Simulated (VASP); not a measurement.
OSZICAR of a VASP run on Sn24NO47:

OSZICAR:
```
...
RMM:   5    -0.444618780801E+03   -0.30274E-01   -0.14097E-02   465   0.212E-01    0.398E+00
RMM:   6    -0.444572978176E+03    0.45803E-01   -0.77487E-03   468   0.184E-01    0.259E-01
RMM:   7    -0.444583900527E+03   -0.10922E-01   -0.22496E-03   484   0.124E-01    0.130E-01
RMM:   8    -0.444584382749E+03   -0.48222E-03   -0.68276E-04   505   0.491E-02    0.180E-01
RMM:   9    -0.444584379951E+03    0.27982E-05   -0.14660E-04   424   0.211E-02    0.202E-01
RMM:  10    -0.444584297329E+03    0.82622E-04   -0.27181E-05   301   0.125E-02    0.106E-01
RMM:  11    -0.444584277709E+03    0.19620E-04   -0.20238E-05   275   0.571E-03    0.349E-02
RMM:  12    -0.444584290574E+03   -0.12864E-04   -0.42183E-06   267   0.575E-03    0.222E-02
RMM:  13    -0.444584288732E+03    0.18420E-05   -0.11233E-06   204   0.225E-03
   4 F= -.44458429E+03 E0= -.44456393E+03  d E =-.507894E-01
       N       E                     dE             d eps       ncg     rms          rms(c)
DAV:   1    -0.444584671869E+03   -0.38130E-03   -0.18199E-01   504   0.103E+00    0.235E-01
RMM:   2    -0.444604122606E+03   -0.19451E-01   -0.10974E-02   460   0.170E-01    0.180E+00
RMM:   3    -0.444582747076E+03    0.21376E-01   -0.35365E-03   460   0.100E-01    0.147E-01
RMM:   4    -0.444584757368E+03   -0.20103E-02   -0.10373E-03   449   0.495E-02    0.114E-01
RMM:   5    -0.444584905101E+03   -0.14773E-03   -0.11579E-04   414   0.253E-02    0.139E-01
RMM:   6    -0.444584960395E+03   -0.55294E-04   -0.12740E-04   395   0.132E-02    0.215E-01
RMM:   7    -0.444584832304E+03    0.12809E-03   -0.60025E-05   302   0.136E-02    0.654E-02
RMM:   8    -0.444584845003E+03   -0.12698E-04   -0.85955E-06   270   0.765E-03    0.908E-03
RMM:   9    -0.444584845424E+03   -0.42123E-06   -0.13152E-06   195   0.218E-03
   5 F= -.44458485E+03 E0= -.44456431E+03  d E =-.513460E-01
       N       E                     dE             d eps       ncg     rms          rms(c)
DAV:   1    -0.444593961510E+03   -0.91165E-02   -0.71977E+00   472   0.651E+00    0.932E-01
RMM:   2    -0.444947710868E+03   -0.35375E+00   -0.22138E-01   460   0.935E-01    0.791E+00
RMM:   3    -0.444564629151E+03    0.38308E+00   -0.60549E-02   464   0.462E-01    0.521E-01
RMM:   4    -0.444602715931E+03   -0.38087E-01   -0.88770E-03   467   0.229E-01    0.275E-01
RMM:   5    -0.444604066165E+03   -0.13502E-02   -0.35387E-03   461   0.132E-01    0.355E-01
RMM:   6    -0.444603760550E+03    0.30562E-03   -0.11238E-03   529   0.481E-02    0.157E-01
RMM:   7    -0.444603796195E+03   -0.35646E-04   -0.13562E-04   425   0.266E-02    0.455E-02
RMM:   8    -0.444603793808E+03    0.23869E-05   -0.40135E-05   319   0.101E-02
   6 F= -.44460379E+03 E0= -.44458391E+03  d E =-.189484E-01
       N       E                     dE             d eps       ncg     rms          rms(c)
DAV:   1    -0.444604079081E+03   -0.28289E-03   -0.37840E-01   488   0.149E+00    0.232E-01
RMM:   2    -0.444631320860E+03   -0.27242E-01   -0.12760E-02   460   0.218E-01    0.346E+00
RMM:   3    -0.444595781943E+03    0.35539E-01   -0.39828E-03   461   0.153E-01    0.233E-01
RMM:   4    -0.444604339664E+03   -0.85577E-02   -0.10769E-03   462   0.911E-02    0.106E-01
RMM:   5    -0.444604587399E+03   -0.24774E-03   -0.21263E-04   456   0.397E-02    0.248E-02
RMM:   6    -0.444604589649E+03   -0.22499E-05   -0.60919E-05   375   0.132E-02
   7 F= -.44460459E+03 E0= -.44458492E+03  d E =-.197442E-01
       N       E                     dE             d eps       ncg     rms          rms(c)
DAV:   1    -0.444604823451E+03   -0.23605E-03   -0.41698E+00   480   0.498E+00    0.499E-01
RMM:   2    -0.444693515911E+03   -0.88692E-01   -0.10100E-01   460   0.689E-01    0.583E+00
RMM:   3    -0.444587608641E+03    0.10591E+00   -0.17102E-02   463   0.324E-01    0.439E-01
RMM:   4    -0.444611258574E+03   -0.23650E-01   -0.42701E-03   464   0.173E-01    0.211E-01
RMM:   5    -0.444611603694E+03   -0.34512E-03   -0.19971E-03   461   0.989E-02    0.113E-01
RMM:   6    -0.444611587691E+03    0.16003E-04   -0.45579E-04   517   0.334E-02    0.237E-02
RMM:   7    -0.444611598798E+03   -0.11107E-04   -0.54806E-05   381   0.141E-02    0.109E-02
RMM:   8    -0.444611601344E+03   -0.25465E-05   -0.12738E-05   267   0.664E-03
   8 F= -.44461160E+03 E0= -.44459240E+03  d E =-.701170E-02
       N       E                     dE             d eps       ncg     rms          rms(c)
DAV:   1    -0.444611600653E+03   -0.18550E-05   -0.44634E-03   552   0.162E-01    0.182E-02
RMM:   2    -0.444611703358E+03   -0.10271E-03   -0.12066E-04   443   0.229E-02    0.170E-01
RMM:   3    -0.444611588094E+03    0.11526E-03   -0.19517E-05   270   0.101E-02    0.127E-02
RMM:   4    -0.444611607073E+03   -0.18979E-04   -0.43039E-06   260   0.544E-03    0.526E-03
RMM:   5    -0.444611607236E+03   -0.16245E-06   -0.21940E-06   253   0.307E-03
   9 F= -.44461161E+03 E0= -.44459242E+03  d E =-.701759E-02
       N       E                     dE             d eps       ncg     rms          rms(c)
DAV:   1    -0.444611268222E+03    0.33885E-03   -0.27983E+00   476   0.404E+00    0.357E-01
RMM:   2    -0.444647743089E+03   -0.36475E-01   -0.60056E-02   460   0.536E-01    0.377E+00
RMM:   3    -0.444605879150E+03    0.41864E-01   -0.79214E-03   464   0.225E-01    0.314E-01
RMM:   4    -0.444615854613E+03   -0.99755E-02   -0.19383E-03   470   0.115E-01    0.152E-01
RMM:   5    -0.444615921276E+03   -0.66663E-04   -0.99384E-04   461   0.680E-02    0.692E-02
RMM:   6    -0.444615920787E+03    0.48888E-06   -0.20813E-04   485   0.233E-02    0.136E-02
RMM:   7    -0.444615924953E+03   -0.41659E-05   -0.25263E-05   296   0.965E-03
  10 F= -.44461592E+03 E0= -.44459701E+03  d E =-.431772E-02
       N       E                     dE             d eps       ncg     rms          rms(c)
DAV:   1    -0.444615885632E+03    0.35155E-04   -0.11132E-01   488   0.808E-01    0.710E-02
RMM:   2    -0.444617140469E+03   -0.12548E-02   -0.24739E-03   460   0.108E-01    0.612E-01
RMM:   3    -0.444615822310E+03    0.13182E-02   -0.30123E-04   465   0.417E-02    0.532E-02
RMM:   4    -0.444616074208E+03   -0.25190E-03   -0.72040E-05   367   0.198E-02    0.227E-02
RMM:   5    -0.444616074312E+03   -0.10444E-06   -0.36659E-05   345   0.121E-02
  11 F= -.44461607E+03 E0= -.44459710E+03  d E =-.446708E-02
       N       E                     dE             d eps       ncg     rms          rms(c)
DAV:   1    -0.444614971726E+03    0.11025E-02   -0.19616E+00   484   0.340E+00    0.259E-01
RMM:   2    -0.444624268995E+03   -0.92973E-02   -0.40526E-02   460   0.450E-01    0.112E+00
RMM:   3    -0.444618004219E+03    0.62648E-02   -0.42343E-03   476   0.145E-01    0.202E-01
RMM:   4    -0.444618626219E+03   -0.62200E-03   -0.92923E-04   496   0.612E-02    0.633E-02
RMM:   5    -0.444618528446E+03    0.97773E-04   -0.47617E-04   461   0.431E-02    0.280E-02
RMM:   6    -0.444618533423E+03   -0.49768E-05   -0.88222E-05   434   0.169E-02
  12 F= -.44461853E+03 E0= -.44459970E+03  d E =-.245911E-02
       N       E                     dE             d eps       ncg     rms          rms(c)
DAV:   1    -0.444618469981E+03    0.58465E-04   -0.44237E-02   528   0.511E-01    0.403E-02
RMM:   2    -0.444618718716E+03   -0.24873E-03   -0.94947E-04   461   0.682E-02    0.223E-01
RMM:   3    -0.444618525647E+03    0.19307E-03   -0.10237E-04   423   0.229E-02    0.309E-02
RMM:   4    -0.444618556007E+03   -0.30360E-04   -0.23198E-05   286   0.104E-02    0.102E-02
RMM:   5    -0.444618554545E+03    0.14621E-05   -0.12098E-05   268   0.688E-03
  13 F= -.44461855E+03 E0= -.44459973E+03  d E =-.248023E-02
       N       E                     dE             d eps       ncg     rms          rms(c)
DAV:   1    -0.444617667030E+03    0.88898E-03   -0.11248E+00   476   0.258E+00    0.227E-01
RMM:   2    -0.444628026746E+03   -0.10360E-01   -0.24746E-02   461   0.344E-01    0.128E+00
RMM:   3    -0.444618685886E+03    0.93409E-02   -0.30706E-03   466   0.120E-01    0.116E-01
RMM:   4    -0.444619687441E+03   -0.10016E-02   -0.67301E-04   494   0.516E-02    0.484E-02
RMM:   5    -0.444619670343E+03    0.17098E-04   -0.25647E-04   462   0.328E-02    0.369E-02
RMM:   6    -0.444619672510E+03   -0.21677E-05   -0.64002E-05   370   0.134E-02
  14 F= -.44461967E+03 E0= -.44460062E+03  d E =-.111797E-02
       N       E                     dE             d eps       ncg     rms          rms(c)
DAV:   1    -0.444619661661E+03    0.86820E-05   -0.65807E-03   552   0.198E-01    0.182E-02
RMM:   2    -0.444619733769E+03   -0.72109E-04   -0.15779E-04   459   0.273E-02    0.139E-01
RMM:   3    -0.444619662146E+03    0.71624E-04   -0.20583E-05   270   0.103E-02    0.131E-02
RMM:   4    -0.444619674985E+03   -0.12839E-04   -0.51476E-06   255   0.550E-03    0.499E-03
RMM:   5    -0.444619675061E+03   -0.76216E-07   -0.23194E-06   247   0.310E-03
  15 F= -.44461968E+03 E0= -.44460077E+03  d E =-.112052E-02
       N       E                     dE             d eps       ncg     rms          rms(c)
DAV:   1    -0.444619498994E+03    0.17599E-03   -0.47337E-01   468   0.168E+00    0.133E-01
RMM:   2    -0.444622367363E+03   -0.28684E-02   -0.98819E-03   460   0.223E-01    0.724E-01
RMM:   3    -0.444620036212E+03    0.23312E-02   -0.10344E-03   472   0.745E-02    0.861E-02
RMM:   4    -0.444620347689E+03   -0.31148E-03   -0.23089E-04   482   0.318E-02    0.310E-02
RMM:   5    -0.444620329835E+03    0.17854E-04   -0.12725E-04   444   0.222E-02    0.130E-02
RMM:   6    -0.444620331484E+03   -0.16495E-05   -0.22622E-05   284   0.855E-03
  16 F= -.44462033E+03 E0= -.44460138E+03  d E =-.656423E-03
```

Which electronic solver shows in the log?

Both show: each ionic step opens with blocked Davidson (DAV) and goes on with RMM-DIIS (RMM). The INCAR had ALGO = Fast.

Can the final energy be trusted as converged?

Self-consistency was reached. It stopped with EDIFF = 1E-5, NELM = 100, NSW = 60 and EDIFFG = -0.03 after 16 ionic steps (PBE GGA, plane waves, VASP's PBE PAW potentials (set 64)).  The cell is charged, with a uniform compensating background. The supercell is sampled at Γ alone, which is coarse: total energies, pressure and levels can be off, energies of defects by several tenths of an eV.

The cell is a supercell with a defect, built from SnO2 (rutile): N_O, charge -1. Two levels 0.06 eV apart at the Fermi level end with 1.63 and 0.37 electrons under the Gaussian smearing of 0.05 eV, so the energy is not that of a defect state with whole occupations. The run is not spin-polarised, so no state with unpaired spins was tried.
